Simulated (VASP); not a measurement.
# SbAs (rocksalt type) (Fm-3m) in VASP: notebook, part 3 of 3

VASP 6.6.1. The steps go on from the part before.

**4. Electric field gradients, PBE**

This run uses another cell than the first one, of 24.99 Å³/atom.

Contents of INCAR:

```
PREC = Accurate
ENCUT = 400
EDIFF = 1E-8
ISMEAR = -1
SIGMA = 0.05
LREAL = False
LASPH = True
NELM = 120
ALGO = Normal
ISIF = 2
LWAVE = False
LCHARG = False
GGA = PE
LEFG = True
NBANDS = 12
GGA_COMPAT = False
```

Contents of KPOINTS:

```
Automatic mesh
0
Gamma
  11 11 11
```

Contents of POSCAR:

```
SbAs
1.0
    0.0000000000      2.9238116603      2.9238116603
    2.9238116603      0.0000000000      2.9238116603
    2.9238116603      2.9238116603      0.0000000000
Sb As
1 1
Direct
    0.0000000000      0.0000000000      0.0000000000
    0.5000000000      0.5000000000      0.5000000000
```

Potentials or basis: VASP PAW PBE potentials, release 64 (Sb, As).

On the command line:

```
cat potpaw_PBE.64/Sb/POTCAR potpaw_PBE.64/As/POTCAR > POTCAR
mpirun -np 1 vasp_std > vasp.out
```

OUTCAR:

```text
PREC = Accurate
   ENCUT = 400
   EDIFF = 1E-8
   ISMEAR = -1
   LREAL = False
   LASPH = True
   NELM = 120
   ISIF = 2
   GGA = PE

 ion  position               nearest neighbor table
   1  0.000  0.000  0.000-   2 2.92   2 2.92   2 2.92   2 2.92   2 2.92   2 2.92
   2  0.500  0.500  0.500-   1 2.92   1 2.92   1 2.92   1 2.92   1 2.92   1 2.92

  LATTYP: Found a face centered cubic cell.
 ALAT       =     5.8476233206

  Lattice vectors:

 A1 = (   0.0000000000,   2.9238116603,   2.9238116603)
 A2 = (   2.9238116603,   0.0000000000,   2.9238116603)
 A3 = (   2.9238116603,   2.9238116603,   0.0000000000)

Analysis of symmetry for initial positions (statically):
=====================================================================
 Subroutine PRICEL returns:
 Original cell was already a primitive cell.

 Routine SETGRP: Setting up the symmetry group for a
 face centered cubic supercell.

[... 547 lines left out ...]
  volume of cell :       49.99
      direct lattice vectors                 reciprocal lattice vectors
     0.000000000  2.923811660  2.923811660    -0.171009647  0.171009647  0.171009647
     2.923811660  0.000000000  2.923811660     0.171009647 -0.171009647  0.171009647
     2.923811660  2.923811660  0.000000000     0.171009647  0.171009647 -0.171009647

 POSITION                                       TOTAL-FORCE (eV/Angst)
 -----------------------------------------------------------------------------------
      0.00000      0.00000      0.00000         0.000000      0.000000      0.000000
      2.92381      2.92381      2.92381        -0.000000     -0.000000     -0.000000
 -----------------------------------------------------------------------------------
    total drift:                                0.000000      0.000000      0.000000

  FREE ENERGIE OF THE ION-ELECTRON SYSTEM (eV)
  ---------------------------------------------------
  free  energy   TOTEN  =        -8.7148049224 eV

  energy  without entropy=       -8.7097832048  energy(sigma->0) =       -8.71229406

 Electric field gradients (V/A^2)
---------------------------------------------------------------------
 ion       V_xx      V_yy      V_zz      V_xy      V_xz      V_yz
---------------------------------------------------------------------
   1       0.000    -0.000     0.000     0.000     0.000     0.000
   2       0.000     0.000    -0.000    -0.000    -0.000    -0.000
---------------------------------------------------------------------

 Electric field gradients after diagonalization (V/A^2)
 (convention: |V_zz| > |V_xx| > |V_yy|)
----------------------------------------------------------------------
 ion       V_xx      V_yy      V_zz     asymmetry (V_yy - V_xx)/ V_zz
----------------------------------------------------------------------
   1      -0.000    -0.000     0.000       0.000
   2       0.000     0.000    -0.000       0.000
----------------------------------------------------------------------

           NMR quadrupolar parameters

 Cq : quadrupolar parameter    Cq=e*Q*V_zz/h
 eta: asymmetry parameters     (V_yy - V_xx)/ V_zz
 Q  : nuclear electric quadrupole moment in mb (millibarn)
----------------------------------------------------------------------
 ion       Cq(MHz)       eta       Q (mb)
----------------------------------------------------------------------
   1       0.000       0.000       1.000
   2      -0.000       0.000       1.000
----------------------------------------------------------------------
```

stdout:

```text
POSCAR found type information on POSCAR SbAs
 POSCAR found :  2 types and       2 ions
 scaLAPACK will be used
 LDA part: xc-table for (Slater+PW92), standard interpolation
 POSCAR, INCAR and KPOINTS ok, starting setup
 FFT: planning ... GRIDC
 FFT: planning ... GRID_SOFT
 FFT: planning ... GRID
 WAVECAR not read
 entering main loop
ion   1

ion   2
```

Run time: 30 s. Hardware: 1 thread of Intel Xeon 8481C, shared host; peak memory 0.17 GiB.

Results:

| Quantity | Value |
| --- | --- |
| Free energy | -8.7148 eV |
| Pressure | 0.0 GPa |
| Band gap on the k mesh | zero (bands 5 and 6 overlap by 0.35 eV) |
| Largest electric field gradient by atom | under 0.05 V/Å² on every atom |

Levels at points of the mesh, in eV from the Fermi level:
| k point | band 3 | band 4 | band 5 | band 6 | band 7 | band 8 |
| --- | --- | --- | --- | --- | --- | --- |
| (0.00, 0.00, 0.00) | -1.75 | -1.75 | -1.75 | 3.67 | 3.67 | 3.67 |

Caveat: semilocal functionals underestimate gaps, and a narrow one can read as zero; spin-orbit coupling is left out, which moves the levels of the heavy elements.

**5. Electric field gradients, PBE (24.24 Å³/atom)**

This run uses another cell than the first one, of 24.24 Å³/atom.

Contents of INCAR:

```
  PREC = Accurate
  ENCUT = 400
  EDIFF = 1E-8
  ISMEAR = -1
  SIGMA = 0.05
  LREAL = False
  LASPH = True
  NELM = 120
  ALGO = Normal
  ISIF = 2
  LWAVE = False
  LCHARG = False
  GGA = PE
  LEFG = True
  NBANDS = 12
  GGA_COMPAT = False
```

KPOINTS is that of step 4.

Contents of POSCAR:

```
SbAs
1.0
    0.0000000000      2.8942761898      2.8942761898
    2.8942761898      0.0000000000      2.8942761898
    2.8942761898      2.8942761898      0.0000000000
Sb As
1 1
Direct
    0.0000000000      0.0000000000      0.0000000000
    0.5000000000      0.5000000000      0.5000000000
```

Potentials or basis: VASP PAW PBE potentials, release 64 (Sb, As).

On the command line:

```
cat potpaw_PBE.64/Sb/POTCAR potpaw_PBE.64/As/POTCAR > POTCAR
mpirun -np 1 vasp_std > vasp.out
```

OUTCAR:

```text
PREC = Accurate
   ENCUT = 400
   EDIFF = 1E-8
   ISMEAR = -1
   LREAL = False
   LASPH = True
   NELM = 120
   ISIF = 2
   GGA = PE

 ion  position               nearest neighbor table
   1  0.000  0.000  0.000-   2 2.89   2 2.89   2 2.89   2 2.89   2 2.89   2 2.89
   2  0.500  0.500  0.500-   1 2.89   1 2.89   1 2.89   1 2.89   1 2.89   1 2.89

  LATTYP: Found a face centered cubic cell.
 ALAT       =     5.7885523796

  Lattice vectors:

 A1 = (   0.0000000000,   2.8942761898,   2.8942761898)
 A2 = (   2.8942761898,   0.0000000000,   2.8942761898)
 A3 = (   2.8942761898,   2.8942761898,   0.0000000000)

Analysis of symmetry for initial positions (statically):
=====================================================================
 Subroutine PRICEL returns:
 Original cell was already a primitive cell.

 Routine SETGRP: Setting up the symmetry group for a
 face centered cubic supercell.

[... 547 lines left out ...]
  volume of cell :       48.49
      direct lattice vectors                 reciprocal lattice vectors
     0.000000000  2.894276190  2.894276190    -0.172754764  0.172754764  0.172754764
     2.894276190  0.000000000  2.894276190     0.172754764 -0.172754764  0.172754764
     2.894276190  2.894276190  0.000000000     0.172754764  0.172754764 -0.172754764

 POSITION                                       TOTAL-FORCE (eV/Angst)
 -----------------------------------------------------------------------------------
      0.00000      0.00000      0.00000        -0.000000     -0.000000      0.000000
      2.89428      2.89428      2.89428         0.000000      0.000000     -0.000000
 -----------------------------------------------------------------------------------
    total drift:                                0.000000      0.000000      0.000000

  FREE ENERGIE OF THE ION-ELECTRON SYSTEM (eV)
  ---------------------------------------------------
  free  energy   TOTEN  =        -8.7047008114 eV

  energy  without entropy=       -8.7004069943  energy(sigma->0) =       -8.70255390

 Electric field gradients (V/A^2)
---------------------------------------------------------------------
 ion       V_xx      V_yy      V_zz      V_xy      V_xz      V_yz
---------------------------------------------------------------------
   1      -0.000    -0.000     0.000     0.000     0.000     0.000
   2       0.000    -0.000     0.000    -0.000    -0.000    -0.000
---------------------------------------------------------------------

 Electric field gradients after diagonalization (V/A^2)
 (convention: |V_zz| > |V_xx| > |V_yy|)
----------------------------------------------------------------------
 ion       V_xx      V_yy      V_zz     asymmetry (V_yy - V_xx)/ V_zz
----------------------------------------------------------------------
   1      -0.000    -0.000     0.000       0.000
   2       0.000     0.000    -0.001       0.000
----------------------------------------------------------------------

           NMR quadrupolar parameters

 Cq : quadrupolar parameter    Cq=e*Q*V_zz/h
 eta: asymmetry parameters     (V_yy - V_xx)/ V_zz
 Q  : nuclear electric quadrupole moment in mb (millibarn)
----------------------------------------------------------------------
 ion       Cq(MHz)       eta       Q (mb)
----------------------------------------------------------------------
   1       0.000       0.000       1.000
   2      -0.000       0.000       1.000
----------------------------------------------------------------------
```

It took 20 s on 1 thread of Intel Xeon 8481C, shared host; peak memory 0.17 GiB.

What came out:

| Property | Result |
| --- | --- |
| Free energy | -8.7047 eV |
| Pressure | 2.2 GPa |
| Band gap on the k mesh | zero (bands 5 and 6 overlap by 0.36 eV) |
| Largest electric field gradient by atom | under 0.05 V/Å² on every atom |

Caveat: semilocal functionals underestimate gaps, and a narrow one can read as zero; spin-orbit coupling is left out, which moves the levels of the heavy elements.

**6. The runs side by side**

```tsv
task	cell	k mesh for the DOS	occupations for the DOS	gap on the mesh (eV)	pressure (GPa)
electric field gradients	a = 4.176 Å, angles 60.0°, 2 atoms	-	-	none	-1.9
single point	a = 4.135 Å, angles 60.0°, 2 atoms	17 × 17 × 17	tetrahedron	-	-
electric field gradients	a = 4.135 Å, angles 60.0°, 2 atoms	-	-	none	0.0
electric field gradients	a = 4.093 Å, angles 60.0°, 2 atoms	-	-	none	2.2
```

Alike in all rows: level PBE; potentials or basis VASP PAW PBE potentials, release 64 (Sb, As); no spin polarisation; k mesh 11 × 11 × 11; cutoff (eV) 400; smearing fermi-dirac 0.05 eV.

Caveats: spin-orbit coupling is left out, which moves the levels of the heavy elements; semilocal functionals underestimate gaps, and a narrow one can read as zero (at least some runs).

Total energies depend on the potentials used, so only differences within one code and one set of settings carry meaning.
